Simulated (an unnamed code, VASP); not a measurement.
# InP (InP(110)): VASP beside the unnamed code

One calculation is typed for both programs; each brings its own data sets and cutoff. How far apart do they land? The structure shown is the end of the VASP relaxation below.

Method: plane waves, with VASP 6.6.1 beside it; single point at PBE and band structure at PBE, in the unnamed code.

## (1) The structure

The cell holds 18 atoms: 9 In and 9 P. Its edges and angles: a = 4.327 Å, b = 6.119 Å, c = 32.756 Å, α = 90.0°, β = 90.0°, γ = 90.0°. It derives from InP. As first built, before any earlier steps moved the atoms: 9 layers, strained by +2 % in the plane. Vacuum lies along c.

## (2) VASP: relaxation, PBE

This run makes the geometry at which the two programs are then compared.

Lines of VASP's logs that name or quote its potential files are left out.

INCAR

```
SYSTEM = InP
PREC = Normal
ENCUT = 320
EDIFF = 1E-05
NELM = 120
ISMEAR = 0
SIGMA = 0.03
LREAL = Auto
ALGO = Fast
GGA = PE
NBANDS = 54
LORBIT = 11
LWAVE = .FALSE.
LCHARG = .FALSE.
KPAR = 2
NCORE = 2
IBRION = 2
NSW = 60
ISIF = 2
EDIFFG = -0.03
POTIM = 0.4
MAXMIX = 40
IDIPOL = 3
LDIPOL = .TRUE.
DIPOL = 0.5 0.5 0.5
```

POSCAR

```
InP
1.0
    4.3266191128      0.0000000000      0.0000000000
    0.0000000000      6.1187634285      0.0000000000
    0.0000000000      0.0000000000     32.7561575404
In P
9 9
Direct
    0.0000000000      0.0000000000      0.2442288900
    0.5000000000      0.5000000000      0.3081716700
    0.0000000000      0.0000000000      0.3721144500
    0.5000000000      0.5000000000      0.4360572200
    0.0000000000      0.0000000000      0.5000000000
    0.5000000000      0.5000000000      0.5639427800
    0.0000000000      0.0000000000      0.6278855500
    0.5000000000      0.5000000000      0.6918283300
    0.0000000000      0.0000000000      0.7557711100
    0.0000000000      0.7500000000      0.3081716700
    0.5000000000      0.2500000000      0.2442288900
    0.0000000000      0.7500000000      0.4360572200
    0.5000000000      0.2500000000      0.3721144500
    0.0000000000      0.7500000000      0.5639427800
    0.5000000000      0.2500000000      0.5000000000
    0.0000000000      0.7500000000      0.6918283300
    0.5000000000      0.2500000000      0.6278855500
    0.5000000000      0.2500000000      0.7557711100
```

KPOINTS

```
Automatic mesh
0
Gamma
6 4 1
0 0 0
```

The projector-augmented-wave data sets are In and P (PBE family, release 64).

Launch:

```bash
$ mpirun -np 4 vasp_std
```

Numbers of over 12 decimals in the logs are rounded to 6 here.

The log of the run:

```text
[banner, memory and clock lines left out]
running    4 mpi-ranks, on    1 nodes
 distrk:  each k-point on    2 cores,    2 groups
 distr:  one band on    2 cores,    1 groups

 POSCAR found type information on POSCAR InP
 POSCAR found :  2 types and      18 ions
 LDA part: xc-table for (Slater+PW92), standard interpolation
 POSCAR, INCAR and KPOINTS ok, starting setup
 FFT: planning ... GRIDC
 FFT: planning ... GRID_SOFT
 FFT: planning ... GRID
 WAVECAR not read
 entering main loop
       N       E                     dE             d eps       ncg     rms          rms(c)
DAV:   1     0.293933975200E+03    0.29393E+03   -0.17544E+04  1296   0.667E+02
DAV:   2    -0.354768648233E+02   -0.32941E+03   -0.31698E+03  1706   0.144E+02
DAV:   3    -0.744793490853E+02   -0.39002E+02   -0.38528E+02  1576   0.510E+01
DAV:   4    -0.762437189974E+02   -0.17644E+01   -0.17573E+01  1744   0.125E+01
DAV:   5    -0.763070718210E+02   -0.63353E-01   -0.63315E-01  1696   0.224E+00    0.153E+01
RMM:   6    -0.721951051554E+02    0.41120E+01   -0.63942E+00  1296   0.514E+00    0.860E+00
RMM:   7    -0.719464794077E+02    0.24863E+00   -0.61010E+00  1296   0.480E+00    0.298E+00
RMM:   8    -0.718151202570E+02    0.13136E+00   -0.10201E+00  1296   0.259E+00    0.815E-01
RMM:   9    -0.717960487143E+02    0.19072E-01   -0.79809E-02  1344   0.967E-01    0.436E-01
RMM:  10    -0.718002979127E+02   -0.42492E-02   -0.34475E-02  1519   0.468E-01    0.343E-01
RMM:  11    -0.718029569257E+02   -0.26590E-02   -0.17653E-02  1296   0.321E-01    0.247E-01
RMM:  12    -0.718016206676E+02    0.13363E-02   -0.19900E-03  1301   0.147E-01    0.992E-02
RMM:  13    -0.718017418773E+02   -0.12121E-03   -0.92262E-04  1320   0.822E-02    0.458E-02
RMM:  14    -0.718021330429E+02   -0.39117E-03   -0.46873E-04  1316   0.572E-02    0.535E-02
RMM:  15    -0.718022134676E+02   -0.80425E-04   -0.28176E-04  1410   0.360E-02    0.302E-02
RMM:  16    -0.718022549596E+02   -0.41492E-04   -0.32787E-05   999   0.156E-02    0.263E-02
RMM:  17    -0.718023965116E+02   -0.14155E-03   -0.69987E-05  1191   0.195E-02    0.120E-02
RMM:  18    -0.718024056117E+02   -0.91001E-05   -0.21006E-05   915   0.104E-02
   1 F= -.71802406E+02 E0= -.71802405E+02  d E =-.718024E+02
[... from here on, the cycles between the ionic steps are left out ...]
   2 F= -.72171430E+02 E0= -.72171430E+02  d E =-.369024E+00
  11 F= -.73091342E+02 E0= -.73091342E+02  d E =-.120867E-01
  12 F= -.73095390E+02 E0= -.73095390E+02  d E =-.404779E-02
  13 F= -.73095686E+02 E0= -.73095686E+02  d E =-.434369E-02
  14 F= -.73095706E+02 E0= -.73095706E+02  d E =-.436418E-02
  15 F= -.73097760E+02 E0= -.73097760E+02  d E =-.205354E-02
  16 F= -.73098436E+02 E0= -.73098436E+02  d E =-.272986E-02
  17 F= -.73098486E+02 E0= -.73098486E+02  d E =-.277995E-02
  18 F= -.73098705E+02 E0= -.73098705E+02  d E =-.299834E-02
  19 F= -.73100677E+02 E0= -.73100677E+02  d E =-.197280E-02
  20 F= -.73101689E+02 E0= -.73101689E+02  d E =-.298496E-02
  21 F= -.73101870E+02 E0= -.73101870E+02  d E =-.316549E-02
 curvature:  -5.46 expect dE=-0.243E-02 dE for cont linesearch -0.197E-06
 trial: gam= 0.26018 g(F)=  0.444E-03 g(S)=  0.000E+00 ort =-0.982E-05 (trialstep = 0.267E+01)
 search vector abs. value=  0.620E-03
 bond charge predicted
       N       E                     dE             d eps       ncg     rms          rms(c)
DAV:   1    -0.731022947492E+02   -0.42570E-03   -0.45978E-02  1320   0.598E-01    0.112E-01
RMM:   2    -0.731026372420E+02   -0.34249E-03   -0.28041E-03  1296   0.177E-01    0.132E-01
RMM:   3    -0.731025960153E+02    0.41227E-04   -0.53263E-04  1305   0.798E-02    0.661E-02
RMM:   4    -0.731026065896E+02   -0.10574E-04   -0.24887E-04  1398   0.490E-02    0.302E-02
RMM:   5    -0.731026119532E+02   -0.53635E-05   -0.97493E-05  1279   0.290E-02
  22 F= -.73102612E+02 E0= -.73102612E+02  d E =-.741942E-03
 trial-energy change:   -0.000742  1 .order   -0.000675   -0.001177   -0.000173
 step:   2.9843(harm=  3.1262)  dis= 0.00414  next Energy=   -73.102622 (dE=-0.752E-03)
 reached required accuracy - stopping structural energy minimisation
```

Hardware: 4 MPI ranks of Intel Xeon 6975P-C (Granite Rapids), shared host.

From OUTCAR (step 2):

```text
ion  position               nearest neighbor table
   1  0.000  0.000  0.244-  10 2.59  11 2.65  11 2.65
   2  0.500  0.500  0.308-  11 2.59  13 2.59  10 2.65  10 2.65
   3  0.000  0.000  0.372-  12 2.59  10 2.59  13 2.65  13 2.65
   4  0.500  0.500  0.436-  13 2.59  15 2.59  12 2.65  12 2.65
   5  0.000  0.000  0.500-  12 2.59  14 2.59  15 2.65  15 2.65
   6  0.500  0.500  0.564-  17 2.59  15 2.59  14 2.65  14 2.65
   7  0.000  0.000  0.628-  14 2.59  16 2.59  17 2.65  17 2.65
   8  0.500  0.500  0.692-  17 2.59  18 2.59  16 2.65  16 2.65
   9  0.000  0.000  0.756-  16 2.59  18 2.65  18 2.65
  10  0.000  0.750  0.308-   1 2.59   3 2.59   2 2.65   2 2.65
  11  0.500  0.250  0.244-   2 2.59   1 2.65   1 2.65
  12  0.000  0.750  0.436-   3 2.59   5 2.59   4 2.65   4 2.65
  13  0.500  0.250  0.372-   4 2.59   2 2.59   3 2.65   3 2.65
  14  0.000  0.750  0.564-   7 2.59   5 2.59   6 2.65   6 2.65
  15  0.500  0.250  0.500-   4 2.59   6 2.59   5 2.65   5 2.65
  16  0.000  0.750  0.692-   7 2.59   9 2.59   8 2.65   8 2.65
  17  0.500  0.250  0.628-   6 2.59   8 2.59   7 2.65   7 2.65
  18  0.500  0.250  0.756-   8 2.59   9 2.65   9 2.65

  LATTYP: Found a simple orthorhombic cell.
 ALAT       =     4.3266191128
 B/A-ratio  =     1.4142135624
 C/A-ratio  =     7.5708438128

 Subroutine GETGRP returns: Found  4 space group operations
 (whereof  4 operations were pure point group operations)

The static configuration has the point symmetry C_2v.

 Found     12 irreducible k-points:

   k-points           NKPTS =     12   k-points in BZ     NKDIM =     12   number of bands    NBANDS=     54

   dimension x,y,z NGX =    20 NGY =   28 NGZ =  144
   dimension x,y,z NGXF=    40 NGYF=   56 NGZF=  288

   ENCUT  =  320.0 eV  23.52 Ry    4.85 a.u.   6.31  8.92 47.78*2*pi/ulx,y,z

   NELECT =      72.0000    total number of electrons

 k-points in reciprocal lattice and weights: Automatic mesh
   0.00000000  0.00000000  0.00000000       0.042
   0.16666667  0.00000000  0.00000000       0.083
   0.33333333  0.00000000  0.00000000       0.083
   0.50000000  0.00000000  0.00000000       0.042
   0.00000000  0.25000000  0.00000000       0.083
   0.16666667  0.25000000  0.00000000       0.167
   0.33333333  0.25000000  0.00000000       0.167
   0.50000000  0.25000000  0.00000000       0.083
   0.00000000  0.50000000  0.00000000       0.042
   0.16666667  0.50000000  0.00000000       0.083
   0.33333333  0.50000000  0.00000000       0.083
   0.50000000  0.50000000  0.00000000       0.042

 dipolmoment           0.000000      0.000000      0.000000 electrons x Angstroem

 average (electrostatic) potential at core
       1 -42.7266       2 -42.4895       3 -42.5536       4 -42.5392       5 -42.5466
       6 -42.5392       7 -42.5536       8 -42.4895       9 -42.7266      10 -88.3521
      11 -88.0534      12 -88.3310      13 -88.2910      14 -88.3310      15 -88.3150
      16 -88.3521      17 -88.2910      18 -88.0534

 E-fermi :  -0.4249

 k-point     1 :       0.0000    0.0000    0.0000
  band No.  band energies     occupation
    ...
     32      -0.7957      2.00000
     33      -0.6640      2.00000
     34      -0.6389      2.00000
     35      -0.5829      2.00000
     36      -0.5744      2.00000
     37       0.1753      0.00000
     38       0.7937      0.00000
     39       1.2465      0.00000
     40       1.3817      0.00000
     41       1.4456      0.00000
    ...

 k-point     2 :       0.1667    0.0000    0.0000
  band No.  band energies     occupation
    ...
     32      -1.3905      2.00000
     33      -1.1697      2.00000
     34      -1.0911      2.00000
     35      -0.8769      2.00000
     36      -0.6446      2.00000
     37       1.1984      0.00000
     38       1.5649      0.00000
     39       1.8028      0.00000
     40       1.9881      0.00000
     41       1.9913      0.00000
    ...

 k-point     3 :       0.3333    0.0000    0.0000
  band No.  band energies     occupation
    ...
     32      -1.7911      2.00000
     33      -1.6932      2.00000
     34      -1.3938      2.00000
     35      -1.1038      2.00000
     36      -0.8531      2.00000
     37       1.2405      0.00000
     38       1.3159      0.00000
     39       1.8303      0.00000
     40       1.9300      0.00000
     41       2.0286      0.00000
    ...

  Total       -9.6116701     -5.9319600     -0.5184497      0.0000000      0.0000000      0.0000000
  in kB      -17.7584134    -10.9598225     -0.9578818      0.0000000      0.0000000      0.0000000
  external PRESSURE =      -9.8920392 kB  Pullay stress =       0.0000000 kB

  energy-cutoff  :      320.00
  volume of cell :      867.17
      direct lattice vectors                 reciprocal lattice vectors
     4.326619113  0.000000000  0.000000000     0.231127348  0.000000000  0.000000000
     0.000000000  6.118763429  0.000000000     0.000000000  0.163431715  0.000000000
     0.000000000  0.000000000 32.756157540     0.000000000  0.000000000  0.030528611

 POSITION                                       TOTAL-FORCE (eV/Angst)
 -----------------------------------------------------------------------------------
      4.32662      0.35211      8.46436         0.000000      0.009463     -0.003162
      2.16331      2.99019      9.98416         0.000000      0.010956      0.025895
      0.00000      6.07880     12.21641        -0.000000      0.000648     -0.005960
      2.16331      3.01820     14.25989        -0.000000     -0.003055      0.001487
      0.00000      6.09988     16.37808         0.000000     -0.010011     -0.000000
      2.16331      3.01820     18.49627        -0.000000     -0.003055     -0.001487
      0.00000      6.07880     20.53975        -0.000000      0.000648      0.005960
      2.16331      2.99019     22.77200         0.000000      0.010956     -0.025895
      0.00000      0.35211     24.29180         0.000000      0.009463      0.003162
      0.00000      4.48846     10.11087         0.000000     -0.016482     -0.016829
      2.16331      1.58644      7.78301        -0.000000     -0.010324      0.017351
      0.00000      4.52047     14.29402         0.000000      0.014323     -0.003544
      2.16331      1.47378     12.15231        -0.000000     -0.001318      0.015139
      0.00000      4.52047     18.46214         0.000000      0.014323      0.003544
      2.16331      1.48177     16.37808         0.000000      0.001588     -0.000000
      4.32662      4.48846     22.64528         0.000000     -0.016482      0.016829
      2.16331      1.47378     20.60385        -0.000000     -0.001318     -0.015139
      2.16331      1.58644     24.97314        -0.000000     -0.010324     -0.017351
 -----------------------------------------------------------------------------------
    total drift:                                0.000000      0.001746     -0.000001

  FREE ENERGIE OF THE ION-ELECTRON SYSTEM (eV)
  ---------------------------------------------------
  free  energy   TOTEN  =       -73.1026119532 eV

  energy  without entropy=      -73.1026119532  energy(sigma->0) =      -73.10261195

 reached required accuracy - stopping structural energy minimisation

 vacuum level on the upper side and lower side of the slab         4.721         4.721

 total charge
# of ion       s       p       d       tot
------------------------------------------
    1        1.252   1.147   0.160   2.559
    2        1.175   1.297   0.200   2.673
    3        1.176   1.300   0.197   2.673
    4        1.177   1.299   0.199   2.674
    5        1.176   1.301   0.200   2.677
    6        1.177   1.299   0.199   2.674
    7        1.176   1.300   0.197   2.673
    8        1.175   1.297   0.200   2.673
    9        1.252   1.147   0.160   2.559
   10        1.045   1.441   0.000   2.486
   11        1.084   1.367   0.000   2.452
   12        1.042   1.445   0.000   2.487
   13        1.044   1.438   0.000   2.481
   14        1.042   1.445   0.000   2.487
   15        1.042   1.444   0.000   2.486
   16        1.045   1.441   0.000   2.486
   17        1.044   1.438   0.000   2.481
   18        1.084   1.367   0.000   2.452
--------------------------------------------------
tot         20.206  24.214   1.712  46.132

[... 3 further parts left out ...]
```

CONTCAR:

```
InP
   1.00000000000000
     4.3266191128000004    0.0000000000000000    0.0000000000000000
     0.0000000000000000    6.1187634285000003    0.0000000000000000
     0.0000000000000000    0.0000000000000000   32.7561575403999967
  In              P
     9     9
Direct
     1.0000000000000000    0.0575462820925902    0.2584051181819845
     0.5000000000000000    0.4886926945780076    0.3048025823024698
     0.0000000000000000    0.9934687817878788    0.3729498813840679
     0.5000000000000000    0.4932698477001512    0.4353346630499416
     0.0000000000000000    0.9969137259574256    0.5000000000000000
     0.5000000000000000    0.4932698477001512    0.5646653369500582
     0.0000000000000000    0.9934687817878788    0.6270501186159324
     0.5000000000000000    0.4886926945780076    0.6951974176975302
     0.0000000000000000    0.0575462820925902    0.7415948818180157
     0.0000000000000000    0.7335564830730137    0.3086709295757586
     0.5000000000000000    0.2592744903908519    0.2376046130795585
     0.0000000000000000    0.7387888709520470    0.4363765769198796
     0.5000000000000000    0.2408617564123330    0.3709932061612499
     0.0000000000000000    0.7387888709520470    0.5636234230801207
     0.5000000000000000    0.2421678600688280    0.5000000000000000
     1.0000000000000000    0.7335564830730137    0.6913290704242414
     0.5000000000000000    0.2408617564123330    0.6290067938387497
     0.5000000000000000    0.2592744903908519    0.7623953869204413
```

The data set In keeps the semicore shell frozen, which is cheaper and a little less accurate. The run keeps the 4 symmetry operations of its start, so it cannot find a distortion of lower symmetry.

[end of part 1 of 3]

[Lines on the potential files, build, host, timing and source positions are cut from VASP's logs without a mark.]

[Logs are printed without paths, hosts, clocks, repeated set-up lines and the standing remarks that a program may print on its own settings, such as how far it seeks lower states.]

[Hosts, paths, dates, database ids (printed as entryN), source tags and the programs' standing remarks are cut or masked in the printed files.]
